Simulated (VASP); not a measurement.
# SrCd (Pm-3m) in VASP: single point with PBEsol

Aim: the single point of SrCd with PBEsol.

All numbers are computed with VASP 6.6.1; they aren't measurements. Logs are shortened: lines on timing, memory, paths and dates and some standing lists are left out, and cuts for length are marked.

## Step 1: The structure

The structure is cubic, space group Pm-3m (No. 221). Conventional cell: a = 4.016 Å, b = 4.016 Å, c = 4.016 Å, α = 90.00°, β = 90.00°, γ = 90.00°. Around Sr (site symmetry m-3m) lie 8 Cd at 3.48 Å. Cd (site symmetry m-3m) has 8 Sr at 3.48 Å as nearest neighbours.

The cell comes from a database or a generator and needn't be the stable form of this composition.

## Step 2: Single point, PBEsol

Input file INCAR:

```
ALGO = Normal ; EDIFF = 1E-6
ENCUT = 520 ; GGA = PS
ISIF = 2 ; ISMEAR = 0
LASPH = True ; LCHARG = False
LREAL = False ; LWAVE = False
NBANDS = 18 ; NELM = 100
PREC = Accurate ; SIGMA = 0.05
```

Input file KPOINTS:

```
k-points
0
Gamma
  8 8 8
```

Input file POSCAR:

```
SrCd
1.0
    4.0163010206      0.0000000000      0.0000000000
    0.0000000000      4.0163010206      0.0000000000
    0.0000000000      0.0000000000      4.0163010206
Sr Cd
1 1
Direct
    0.0000000000      0.0000000000      0.0000000000
    0.5000000000      0.5000000000      0.5000000000
```

Potentials or basis: VASP PAW PBE potentials, release 64 (Sr_sv, Cd).

Launch:

```sh
cat potpaw_PBE.64/Sr_sv/POTCAR potpaw_PBE.64/Cd/POTCAR > POTCAR
mpirun -np 1 vasp_std > vasp.out
```

OUTCAR:

```text
EDIFF = 1E-6
   ENCUT = 520
   GGA = PS
   ISIF = 2
   ISMEAR = 0
   LASPH = True
   LREAL = False
   NELM = 100
   PREC = Accurate

 ion  position               nearest neighbor table
   1  0.000  0.000  0.000-   2 3.48   2 3.48   2 3.48   2 3.48   2 3.48   2 3.48   2 3.48   2 3.48

   2  0.500  0.500  0.500-   1 3.48   1 3.48   1 3.48   1 3.48   1 3.48   1 3.48   1 3.48   1 3.48

  LATTYP: Found a simple cubic cell.
 ALAT       =     4.0163010206

  Lattice vectors:

 A1 = (   4.0163010206,   0.0000000000,   0.0000000000)
 A2 = (   0.0000000000,   4.0163010206,   0.0000000000)
 A3 = (   0.0000000000,   0.0000000000,   4.0163010206)

Analysis of symmetry for initial positions (statically):
=====================================================================
 Subroutine PRICEL returns:
 Original cell was already a primitive cell.

 Routine SETGRP: Setting up the symmetry group for a
 simple cubic supercell.

 Subroutine GETGRP returns: Found 48 space group operations
 (whereof 48 operations were pure point group operations)
 out of a pool of 48 trial point group operations.

The static configuration has the point symmetry O_h .

Analysis of symmetry for dynamics (positions and initial velocities):
=====================================================================
 Subroutine PRICEL returns:
 Original cell was already a primitive cell.

 Routine SETGRP: Setting up the symmetry group for a
 simple cubic supercell.

 Subroutine GETGRP returns: Found 48 space group operations
 (whereof 48 operations were pure point group operations)
 out of a pool of 48 trial point group operations.

The dynamic configuration has the point symmetry O_h .

 Subroutine INISYM returns: Found 48 space group operations
 (whereof 48 operations are pure point group operations),
 and found     1 'primitive' translations

----------------------------------------------------------------------------------------

                                     Primitive cell

  volume of cell :      64.7856

  direct lattice vectors                    reciprocal lattice vectors
     4.016301021  0.000000000  0.000000000     0.248985321  0.000000000  0.000000000
     0.000000000  4.016301021  0.000000000     0.000000000  0.248985321  0.000000000
     0.000000000  0.000000000  4.016301021     0.000000000  0.000000000  0.248985321

  length of vectors
     4.016301021  4.016301021  4.016301021     0.248985321  0.248985321  0.248985321

  position of ions in fractional coordinates (direct lattice)
     0.000000000  0.000000000  0.000000000
     0.500000000  0.500000000  0.500000000

  ion indices of the primitive-cell ions
   primitive index   ion index
                 1           1
                 2           2

----------------------------------------------------------------------------------------

 KPOINTS: k-points

Automatic generation of k-mesh.
 Grid dimensions read from file:
 generate k-points for:    8    8    8

 Generating k-lattice:

  Cartesian coordinates                     Fractional coordinates (reciprocal lattice)
     0.031123165  0.000000000  0.000000000     0.125000000  0.000000000  0.000000000
     0.000000000  0.031123165  0.000000000     0.000000000  0.125000000  0.000000000
     0.000000000  0.000000000  0.031123165     0.000000000  0.000000000  0.125000000

  Length of vectors
     0.031123165  0.031123165  0.031123165

  Shift w.r.t. Gamma in fractional coordinates (k-lattice)
     0.000000000  0.000000000  0.000000000

 Subroutine IBZKPT returns following result:
 ===========================================

 Found     35 irreducible k-points:

 Following reciprocal coordinates:
            Coordinates               Weight
  0.000000  0.000000  0.000000      1.000000
  0.125000  0.000000  0.000000      6.000000
  0.250000  0.000000  0.000000      6.000000
  0.375000  0.000000  0.000000      6.000000
  0.500000  0.000000  0.000000      3.000000
  0.125000  0.125000  0.000000     12.000000
[... 16 lines left out ...]
  0.375000  0.375000  0.125000     24.000000
  0.500000  0.375000  0.125000     24.000000
 [... further k-points ...]
   k-points           NKPTS =     35   k-points in BZ     NKDIM =     35   number of bands    NBANDS=     18
   number of dos      NEDOS =    301   number of ions     NIONS =      2
   total plane-waves  NPLWV =  27000
   dimension x,y,z NGX =    30 NGY =   30 NGZ =   30
   dimension x,y,z NGXF=    60 NGYF=   60 NGZF=   60
   ions per type =               1   1
   NGX,Y,Z   is equivalent  to a cutoff of  12.42, 12.42, 12.42 a.u.
   NGXF,Y,Z  is equivalent  to a cutoff of  24.84, 24.84, 24.84 a.u.
 SYSTEM =  unknown system
   PREC   = accura    normal or accurate (medium, high low for compatibility)
   ISTART =      0    job   : 0-new  1-cont  2-samecut
   ICHARG =      2    charge: 1-file 2-atom 10-const
   ISPIN  =      1    spin polarized calculation?
   LNONCOLLINEAR =      F non collinear calculations
   LSORBIT =      F    spin-orbit coupling
   LASPH  =      T    aspherical Exc in radial PAW
   ENCUT  =  520.0 eV  38.22 Ry    6.18 a.u.   7.47  7.47  7.47*2*pi/ulx,y,z
   NELM   =    100;   NELMIN=  2; NELMDL= -5     # of ELM steps
   EDIFF  = 0.1E-05   stopping-criterion for ELM
   LREAL  =      F    real-space projection
   EDIFFG = 0.1E-04   stopping-criterion for IOM
   NSW    =      0    number of steps for IOM
   IBRION =     -1    ionic relax: 0-MD 1-quasi-New 2-CG
   NFREE  =      0    steps in history (QN), initial steepest desc. (CG)
   ISIF   =      2    stress and relaxation
   ISYM   =      2    0-nonsym 1-usesym 2-fastsym
   POTIM  = 0.5000    time-step for ionic-motion
   TEBEG  =    0.0;   TEEND  =   0.0 temperature during run
   PSTRESS=    0.0 pullay stress
   NELECT =      22.0000    total number of electrons
   NUPDOWN=      -1.0000    fix difference up-down
   EMIN   =  10.00;   EMAX   =-10.00  energy-range for DOS
   EFERMI =   0.00;   METHOD = LEGACY
   ISMEAR =     0;   SIGMA  =   0.05  broadening in eV -4-tet -1-fermi 0-gaus
   EFERMI_NEDOS =   21; number of points for ismear=-14 and -15
   IALGO  =     38    algorithm
   IMIX   =      4    mixing-type and parameters
     AMIX     =   0.40;   BMIX     =  1.00
     AMIX_MAG =   1.60;   BMIX_MAG =  1.00
  volume/ion in A,a.u.               =      32.39       218.60
  Fermi-wavevector in a.u.,A,eV,Ry     =   1.142149  2.158349 17.748862  1.304505
  Thomas-Fermi vector in A             =   2.278848
   LORBIT       =      0    0 simple, 1 ext, 2 COOP (PROOUT), +10 PAW based schemes
   GGA     = PS    functional components
   LHFCALC =     F    Hartree Fock is set to
   AEXX    =    0.0000 exact exchange contribution
   IVDW    =     0    specifies the selected vdW correction
   LEPSILON=     F    determine dielectric tensor
   LRPA    =     F    only Hartree local field effects (RPA)
 non-spin polarized calculation
 Gauss-broadening in eV      SIGMA  =   0.05
  energy-cutoff  :      520.00
  volume of cell :       64.79
 maximum number of plane-waves:      1775
 NGX is ok and might be reduce to    30
   NGX = 15   NGY = 15   NGZ = 15

 number of electron      21.9999994 magnetization

 Free energy of the ion-electron system (eV)
  ---------------------------------------------------
  ext. energy  EPLUGINS =         0.00000000
  ---------------------------------------------------
  free energy    TOTEN  =        -3.66522895 eV

  energy without entropy =       -3.66244667  energy(sigma->0) =       -3.66383781

 E-fermi :   2.1348     XC(G=0):  -9.2435

 val. band max:        2.1058669809   @ k =   0.2500   0.1250   0.0000
 cond. band min:       2.1564291157   @ k =   0.3750   0.3750   0.1250
 fundamental gap:      0.0505621347
 Fermi energy:         2.1347580855

 k-point     1 :       0.0000    0.0000    0.0000
  band No.  band energies     occupation
      1     -33.5939      2.00000
      2     -15.5522      2.00000
      3     -15.5522      2.00000
      4     -15.5522      2.00000
      5      -6.4904      2.00000
      6      -6.4904      2.00000
[... 10 lines left out ...]
     17       7.3121      0.00000
     18       7.3121      0.00000

 k-point     2 :       0.1250    0.0000    0.0000
  band No.  band energies     occupation
      1     -33.5922      2.00000
      2     -15.5863      2.00000
      3     -15.5497      2.00000
      4     -15.5497      2.00000
      5      -6.4865      2.00000
      6      -6.4656      2.00000
[... 10 lines left out ...]
     17       7.8946      0.00000
     18       7.8946      0.00000

 k-point     3 :       0.2500    0.0000    0.0000
  band No.  band energies     occupation
      1     -33.5881      2.00000
      2     -15.6670      2.00000
      3     -15.5438      2.00000
      4     -15.5438      2.00000
      5      -6.4769      2.00000
      6      -6.4060      2.00000
[... 10 lines left out ...]
     17       8.9126      0.00000
     18       8.9126      0.00000

 k-point     4 :       0.3750    0.0000    0.0000
  band No.  band energies     occupation
      1     -33.5839      2.00000
      2     -15.7459      2.00000
      3     -15.5378      2.00000
      4     -15.5378      2.00000
      5      -6.4673      2.00000
      6      -6.3708      2.00000
[... 10 lines left out ...]
     17       9.5190      0.00000
     18      10.0928      0.00000

 k-point     5 :       0.5000    0.0000    0.0000
  band No.  band energies     occupation
      1     -33.5822      2.00000
      2     -15.7780      2.00000
      3     -15.5353      2.00000
      4     -15.5353      2.00000
      5      -6.4633      2.00000
      6      -6.3752      2.00000
[... 10 lines left out ...]
     17       9.2026      0.00000
     18       9.8892      0.00000

 k-point     6 :       0.1250    0.1250    0.0000
  band No.  band energies     occupation
      1     -33.5905      2.00000
      2     -15.5864      2.00000
      3     -15.5802      2.00000
      4     -15.5471      2.00000
      5      -6.4729      2.00000
      6      -6.4511      2.00000
[... 10 lines left out ...]
     17       7.6094      0.00000
     18       8.4740      0.00000

 k-point     7 :       0.2500    0.1250    0.0000
  band No.  band energies     occupation
      1     -33.5864      2.00000
      2     -15.6631      2.00000
      3     -15.5758      2.00000
      4     -15.5409      2.00000
      5      -6.4610      2.00000
      6      -6.3955      2.00000
[... 10 lines left out ...]
     17       8.1309      0.00000
     18       9.3576      0.00000

 k-point     8 :       0.3750    0.1250    0.0000
  band No.  band energies     occupation
      1     -33.5823      2.00000
      2     -15.7406      2.00000
      3     -15.5688      2.00000
      4     -15.5346      2.00000
      5      -6.4522      2.00000
      6      -6.3879      2.00000
[... 10 lines left out ...]
     17       8.9065      0.00000
     18       9.8717      0.00000
[... 229 lines left out ...]
     17       8.8929      0.00000
     18       9.8544      0.00000

 k-point    20 :       0.2500    0.2500    0.1250
  band No.  band energies     occupation
      1     -33.5807      2.00000
      2     -15.6544      2.00000
      3     -15.6438      2.00000
      4     -15.5651      2.00000
      5      -6.4124      2.00000
      6      -6.4007      2.00000
[... 10 lines left out ...]
     17       7.9838      0.00000
     18       9.4628      0.00000

 k-point    21 :       0.3750    0.2500    0.1250
  band No.  band energies     occupation
      1     -33.5767      2.00000
      2     -15.7237      2.00000
      3     -15.6390      2.00000
      4     -15.5576      2.00000
      5      -6.4292      2.00000
      6      -6.4022      2.00000
[... 10 lines left out ...]
     17       8.2350      0.00000
     18       9.3157      0.00000

 k-point    22 :       0.5000    0.2500    0.1250
  band No.  band energies     occupation
      1     -33.5750      2.00000
      2     -15.7539      2.00000
      3     -15.6351      2.00000
      4     -15.5544      2.00000
      5      -6.4411      2.00000
      6      -6.3995      2.00000
[... 10 lines left out ...]
     17       8.3741      0.00000
     18       9.2285      0.00000

 k-point    23 :       0.3750    0.3750    0.1250
  band No.  band energies     occupation
      1     -33.5727      2.00000
      2     -15.7139      2.00000
      3     -15.7088      2.00000
      4     -15.5497      2.00000
      5      -6.4597      2.00000
      6      -6.4010      2.00000
[... 10 lines left out ...]
     17       8.2413      0.00000
     18       8.7547      0.00000

 k-point    24 :       0.5000    0.3750    0.1250
  band No.  band energies     occupation
      1     -33.5710      2.00000
      2     -15.7408      2.00000
      3     -15.7063      2.00000
      4     -15.5464      2.00000
      5      -6.4724      2.00000
      6      -6.4052      2.00000
[... 10 lines left out ...]
     17       8.3928      0.00000
     18       8.8833      0.00000

 [... further k-points ...]

------------------------ aborting loop because EDIFF is reached ----------------------------------------

  FORCE on cell =-STRESS in cart. coord.  units (eV):
  Direction    XX          YY          ZZ          XY          YZ          ZX
  --------------------------------------------------------------------------------------
  -------------------------------------------------------------------------------------
  Total       -0.3340436     -0.3340436     -0.3340436      0.0000000     -0.0000000     -0.0000000
  in kB       -8.2610455     -8.2610455     -8.2610455      0.0000000     -0.0000000     -0.0000000
  external PRESSURE =      -8.2610455 kB  Pullay stress =       0.0000000 kB

 VOLUME and BASIS-vectors are now :
 -----------------------------------------------------------------------------
  energy-cutoff  :      520.00
  volume of cell :       64.79
      direct lattice vectors                 reciprocal lattice vectors
     4.016301021  0.000000000  0.000000000     0.248985321  0.000000000  0.000000000
     0.000000000  4.016301021  0.000000000     0.000000000  0.248985321  0.000000000
     0.000000000  0.000000000  4.016301021     0.000000000  0.000000000  0.248985321

 POSITION                                       TOTAL-FORCE (eV/Angst)
 -----------------------------------------------------------------------------------
      0.00000      0.00000      0.00000         0.000000      0.000000      0.000000
      2.00815      2.00815      2.00815         0.000000      0.000000      0.000000
 -----------------------------------------------------------------------------------
    total drift:                                0.000000      0.000000      0.000000

  FREE ENERGIE OF THE ION-ELECTRON SYSTEM (eV)
  ---------------------------------------------------
  free  energy   TOTEN  =        -3.6652289508 eV

  energy  without entropy=       -3.6624466680  energy(sigma->0) =       -3.66383781
```

It took 39 s on 1 thread of Intel Xeon Platinum 8259CL at 2.50GHz (Skylake/Cascade Lake), shared host; peak memory 0.19 GiB.

What came out:

| Quantity | Value |
| --- | --- |
| Free energy | -3.6652 eV |
| Pressure | -0.8 GPa |
| Band gap on the k mesh | none (metal or under the smearing width) |

Caveat: the PAW data sets were made with another functional, which shifts forces and pressure a little.
